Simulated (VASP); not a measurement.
# LaHg2 (P6/mmm) in VASP: single point with r2SCAN

Aim: the single point of LaHg2 with r2SCAN.

Program: VASP 6.6.1. These are calculated values, not measurements. Logs are shortened: lines on timing, memory, paths and dates and some standing lists are left out, and cuts for length are marked.

## (1) The cell of the first run

It takes space group P6/mmm (No. 191, hexagonal). Conventional cell: a = 4.971 Å, b = 4.971 Å, c = 3.685 Å, α = 90.00°, β = 90.00°, γ = 120.00°. Within 4.5 Å of La (site symmetry 6/mmm) lie 12 Hg at 3.41 Å and 2 La at 3.69 Å. Hg (site symmetry -6m2) has 5 Hg at 2.87 to 3.69 Å and 6 La at 3.41 Å within 3.8 Å.

## (2) Single point, r2SCAN, non-collinear spin, zero start, spin-orbit coupling

The input, POSCAR:

```
LaHg2
1.0
    4.9710649557      0.0000000000      0.0000000000
   -2.4855324779      4.3050685355      0.0000000000
    0.0000000000      0.0000000000      3.6853537963
La Hg
1 2
Direct
    0.0000000000      0.0000000000      0.0000000000
    0.3333333333      0.6666666667      0.5000000000
    0.6666666667      0.3333333333      0.5000000000
```

The input, INCAR.step1:

```
SYSTEM = LaHg2
ALGO     = Normal         ! electronic algorithm
EDIFF    = 1E-5           ! SCF threshold, eV
ENCUT    = 550            ! plane-wave cutoff, eV
GGA      = PE             ! functional
GGA_COMPAT= .False.      
ISMEAR   = -1             ! smearing method
LASPH    = .True.         ! aspherical terms in the spheres
LCHARG   = .False.        ! write CHGCAR
LMAXMIX  = 6              ! l up to which the mixer works
LREAL    = .False.        ! projectors in reciprocal space
LSORBIT  = .True.         ! spin-orbit coupling
LWAVE    = .True.         ! write WAVECAR
MAGMOM   = 0 0 0 0 0 0 0 0 0 ! initial moments
NBANDS   = 48             ! bands
NELM     = 200            ! most SCF steps
PREC     = Accurate       ! precision mode
SIGMA    = 0.1            ! smearing width, eV
```

The input, INCAR.step2:

```
SYSTEM = LaHg2
ALGO     = Normal         ! electronic algorithm
EDIFF    = 1E-6           ! SCF threshold, eV
ENCUT    = 550            ! plane-wave cutoff, eV
GGA_COMPAT= .False.      
ISIF     = 2              ! what is computed and relaxed
ISMEAR   = -1             ! smearing method
ISTART   = 1            
LASPH    = .True.         ! aspherical terms in the spheres
LCHARG   = .False.        ! write CHGCAR
LMAXMIX  = 6              ! l up to which the mixer works
LMIXTAU  = .True.       
LORBIT   = 11             ! projections on sites
LORBMOM  = .True.       
LREAL    = .False.        ! projectors in reciprocal space
LSORBIT  = .True.         ! spin-orbit coupling
LWAVE    = .False.        ! write WAVECAR
MAGMOM   = 0 0 0 0 0 0 0 0 0 ! initial moments
METAGGA  = R2SCAN         ! meta-GGA
NBANDS   = 48             ! bands
NELM     = 200            ! most SCF steps
PREC     = Accurate       ! precision mode
SIGMA    = 0.1            ! smearing width, eV
```

The input, KPOINTS:

```
k-points
0
Gamma
  6 6 7
  0 0 0
```

Potentials or basis: VASP PAW PBE potentials, release 64 (La, Hg).

Run with:

```bash
$ cat potpaw_PBE.64/La/POTCAR potpaw_PBE.64/Hg/POTCAR > POTCAR
$ cp INCAR.step1 INCAR
$ mpirun -np 1 vasp_ncl > vasp.out
$ cp INCAR.step2 INCAR
$ mpirun -np 1 vasp_ncl > vasp.out
```

OUTCAR:

```text
SYSTEM = LaHg2
   EDIFF = 1E-6
   ENCUT = 550
   ISIF = 2
   ISMEAR = -1
   ISTART = 1
   LASPH = .True.
   LORBIT = 11
   LREAL = .False.
   LSORBIT = .True.
   METAGGA = R2SCAN
   NELM = 200
   PREC = Accurate

 ion  position               nearest neighbor table
   1  0.000  0.000  0.000-   2 3.41   3 3.41   2 3.41   3 3.41   3 3.41   3 3.41   2 3.41   2 3.41
                             3 3.41   3 3.41   2 3.41   2 3.41
   2  0.333  0.667  0.500-   3 2.87   3 2.87   3 2.87   1 3.41   1 3.41   1 3.41   1 3.41   1 3.41
                             1 3.41
   3  0.667  0.333  0.500-   2 2.87   2 2.87   2 2.87   1 3.41   1 3.41   1 3.41   1 3.41   1 3.41
                             1 3.41

  LATTYP: Found a hexagonal cell.
 ALAT       =     4.9710649557
 C/A-ratio  =     0.7413610221

  Lattice vectors:

 A1 = (   4.9710649557,   0.0000000000,   0.0000000000)
 A2 = (  -2.4855324779,   4.3050685355,   0.0000000000)
 A3 = (   0.0000000000,   0.0000000000,   3.6853537963)

Analysis of symmetry for initial positions (statically):
=====================================================================
 Subroutine PRICEL returns:
 Original cell was already a primitive cell.

 Routine SETGRP: Setting up the symmetry group for a
 hexagonal supercell.

 Subroutine GETGRP returns: Found 24 space group operations
 (whereof 24 operations were pure point group operations)
 out of a pool of 24 trial point group operations.

The static configuration has the point symmetry D_6h.

Analysis of symmetry for dynamics (positions and initial velocities):
=====================================================================
 Subroutine PRICEL returns:
 Original cell was already a primitive cell.

 Routine SETGRP: Setting up the symmetry group for a
 hexagonal supercell.

 Subroutine GETGRP returns: Found 24 space group operations
 (whereof 24 operations were pure point group operations)
 out of a pool of 24 trial point group operations.

The dynamic configuration has the point symmetry D_6h.

Analysis of structural, dynamic, and magnetic symmetry:
=====================================================================
 Subroutine PRICEL returns:
 Original cell was already a primitive cell.

 Routine SETGRP: Setting up the symmetry group for a
 hexagonal supercell.

 Subroutine GETGRP returns: Found 24 space group operations
 (whereof 24 operations were pure point group operations)
 out of a pool of 24 trial point group operations.

The overall configuration has the point symmetry D_6h.

 Subroutine INISYM returns: Found 24 space group operations
 (whereof 24 operations are pure point group operations),
 and found     1 'primitive' translations

----------------------------------------------------------------------------------------

                                     Primitive cell

  volume of cell :      78.8694

  direct lattice vectors                    reciprocal lattice vectors
     4.971064956  0.000000000  0.000000000     0.201164139  0.116142170  0.000000000
    -2.485532478  4.305068536  0.000000000     0.000000000  0.232284339  0.000000000
     0.000000000  0.000000000  3.685353796     0.000000000  0.000000000  0.271344369

  length of vectors
     4.971064956  4.971064956  3.685353796     0.232284339  0.232284339  0.271344369

  position of ions in fractional coordinates (direct lattice)
     0.000000000  0.000000000  0.000000000
     0.333333333  0.666666667  0.500000000
     0.666666667  0.333333333  0.500000000

  ion indices of the primitive-cell ions
   primitive index   ion index
                 1           1
[... 114 lines left out ...]

 number of electron      35.0000000 magnetization       0.0000000     -0.0000000     -0.0000000

 Free energy of the ion-electron system (eV)
  ---------------------------------------------------
  ext. energy  EPLUGINS =         0.00000000
  ---------------------------------------------------
  free energy    TOTEN  =      -131.15583631 eV

  energy without entropy =     -131.09552746  energy(sigma->0) =     -131.12568189

 E-fermi :   5.8627     XC(G=0): -11.3079

 val. band max:        5.7922940970   @ k =   0.0000   0.0000   0.0000
 cond. band min:       5.9301589741   @ k =   0.3333   0.0000   0.2857
 fundamental gap:      0.1378648770
 Fermi energy:         5.8626571911

 k-point     1 :       0.0000    0.0000    0.0000
  band No.  band energies     occupation
      1     -28.6108      1.00000
      2     -28.6108      1.00000
      3     -13.3713      1.00000
      4     -13.3713      1.00000
      5     -11.1599      1.00000
      6     -11.1599      1.00000
[... 1189 lines left out ...]
     46       7.8252      0.00000
     47       7.9613      0.00000

 [... further k-points ...]

 [bands above 47 left out]

------------------------ aborting loop because EDIFF is reached ----------------------------------------

  FORCE on cell =-STRESS in cart. coord.  units (eV):
  Direction    XX          YY          ZZ          XY          YZ          ZX
  --------------------------------------------------------------------------------------
  -------------------------------------------------------------------------------------
  Total        0.3726110      0.3726110      0.1067978     -0.0000000      0.0000000      0.0000000
  in kB        7.5693313      7.5693313      2.1695234     -0.0000000      0.0000000      0.0000000
  external PRESSURE =       5.7693953 kB  Pullay stress =       0.0000000 kB

 VOLUME and BASIS-vectors are now :
 -----------------------------------------------------------------------------
  energy-cutoff  :      550.00
  volume of cell :       78.87
      direct lattice vectors                 reciprocal lattice vectors
     4.971064956  0.000000000  0.000000000     0.201164139  0.116142170  0.000000000
    -2.485532478  4.305068536  0.000000000     0.000000000  0.232284339  0.000000000
     0.000000000  0.000000000  3.685353796     0.000000000  0.000000000  0.271344369

 POSITION                                       TOTAL-FORCE (eV/Angst)
 -----------------------------------------------------------------------------------
      0.00000      0.00000      0.00000         0.000000      0.000000     -0.000000
     -0.00000      2.87005      1.84268         0.000000      0.000000     -0.000000
      2.48553      1.43502      1.84268        -0.000000     -0.000000      0.000000
 -----------------------------------------------------------------------------------
    total drift:                               -0.000000     -0.000000      0.000000

  FREE ENERGIE OF THE ION-ELECTRON SYSTEM (eV)
  ---------------------------------------------------
  free  energy   TOTEN  =      -131.1558363094 eV

  energy  without entropy=     -131.0955274609  energy(sigma->0) =     -131.12568189

 orbital moment (x)

 # of ion     p       d       f       tot
 ------------------------------------------------
  1        -0.000  -0.000   0.000   0.000
  2        -0.000  -0.000   0.000  -0.000
  3        -0.000  -0.000   0.000  -0.000
 ------------------------------------------------
           -0.000  -0.000   0.000  -0.000

 orbital moment (y)

 # of ion     p       d       f       tot
 ------------------------------------------------
  1        -0.000  -0.000  -0.000  -0.000
  2        -0.000   0.000   0.000   0.000
  3        -0.000  -0.000   0.000  -0.000
 ------------------------------------------------
           -0.000  -0.000  -0.000  -0.000

 orbital moment (z)

 # of ion     p       d       f       tot
 ------------------------------------------------
  1         0.000   0.000   0.000   0.000
  2         0.000   0.000   0.000   0.000
  3         0.000   0.000   0.000   0.000
 ------------------------------------------------
            0.000   0.000   0.000   0.000

 Spin-Orbit-Coupling matrix elements

 Ion:    1  E_soc:     -0.5444441
 l=   1
     0.0000000    -0.0900730    -0.0901890
    -0.0900730     0.0000000    -0.0900730
    -0.0901890    -0.0900730     0.0000000
 l=   2
     0.0000000    -0.0000766     0.0000000    -0.0000766    -0.0009164
    -0.0000766     0.0000000    -0.0002528    -0.0002497    -0.0000766
     0.0000000    -0.0002528     0.0000000    -0.0002528     0.0000000
    -0.0000766    -0.0002497    -0.0002528     0.0000000    -0.0000766
    -0.0009164    -0.0000766     0.0000000    -0.0000766     0.0000000
 l=   3
     0.0000000     0.0000371     0.0000000     0.0000000     0.0000000     0.0000371     0.0000557
     0.0000371     0.0000000     0.0000109     0.0000000     0.0000109    -0.0000536     0.0000072
     0.0000000     0.0000109     0.0000000    -0.0000183    -0.0000063     0.0000109     0.0000000
     0.0000000     0.0000000    -0.0000183     0.0000000    -0.0000183     0.0000000     0.0000000
[... 29 lines left out ...]
 l=   2
     0.0000000    -0.0141064     0.0000000    -0.0141064    -0.0582973
    -0.0141064     0.0000000    -0.0418361    -0.0137946    -0.0141064
     0.0000000    -0.0418361     0.0000000    -0.0418361     0.0000000
    -0.0141064    -0.0137946    -0.0418361     0.0000000    -0.0141064
    -0.0582973    -0.0141064     0.0000000    -0.0141064     0.0000000
 l=   3
     0.0000000     0.0000000     0.0000000     0.0000000     0.0000000     0.0000000     0.0000000
     0.0000000     0.0000000     0.0000000     0.0000000     0.0000000     0.0000000     0.0000000
     0.0000000     0.0000000     0.0000000     0.0000000     0.0000000     0.0000000     0.0000000
     0.0000000     0.0000000     0.0000000     0.0000000     0.0000000     0.0000000     0.0000000
     0.0000000     0.0000000     0.0000000     0.0000000     0.0000000     0.0000000     0.0000000
     0.0000000     0.0000000     0.0000000     0.0000000     0.0000000     0.0000000     0.0000000
     0.0000000     0.0000000     0.0000000     0.0000000     0.0000000     0.0000000     0.0000000

 total charge

# of ion       s       p       d       f       tot
--------------------------------------------------
    1        1.994   5.663   0.667   0.118   8.442
    2        0.866   0.499   9.229   0.000  10.594
    3        0.866   0.499   9.229   0.000  10.594
--------------------------------------------------
tot          3.727   6.660  19.125   0.118  29.630

 magnetization (x)

# of ion       s       p       d       f       tot
--------------------------------------------------
    1       -0.000   0.000  -0.000   0.000  -0.000
    2        0.000  -0.000   0.000   0.000  -0.000
    3        0.000   0.000   0.000   0.000   0.000
--------------------------------------------------
tot         -0.000   0.000  -0.000   0.000  -0.000

 magnetization (y)

# of ion       s       p       d       f       tot
--------------------------------------------------
    1        0.000  -0.000   0.000  -0.000   0.000
    2        0.000   0.000  -0.000   0.000  -0.000
    3        0.000   0.000   0.000   0.000   0.000
--------------------------------------------------
tot          0.000  -0.000   0.000  -0.000   0.000

 magnetization (z)

# of ion       s       p       d       f       tot
--------------------------------------------------
    1        0.000  -0.000  -0.000   0.000  -0.000
    2        0.000   0.000   0.000   0.000   0.000
    3        0.000   0.000   0.000   0.000   0.000
--------------------------------------------------
tot          0.000  -0.000  -0.000   0.000  -0.000
```

It took 32 min on 1 thread of Intel Xeon 8259CL, shared host; peak memory 0.58 GiB.

Results:

- Free energy: -131.1558 eV
- Pressure: 0.6 GPa
- Net moment: 0.00 μB per cell
- Valence electrons inside the program's atomic spheres: La 8.44; Hg 10.59

Stress tensor (GPa, compression positive):
```
0.76 0.00 0.00
0.00 0.76 0.00
0.00 0.00 0.22
```

Moments on the atoms (μB; x, y, z):
```
La  0.00 0.00 0.00
Hg  0.00 0.00 0.00
Hg  0.00 0.00 0.00
```

Caveat: the PAW data sets were made with another functional, which shifts forces and pressure a little.
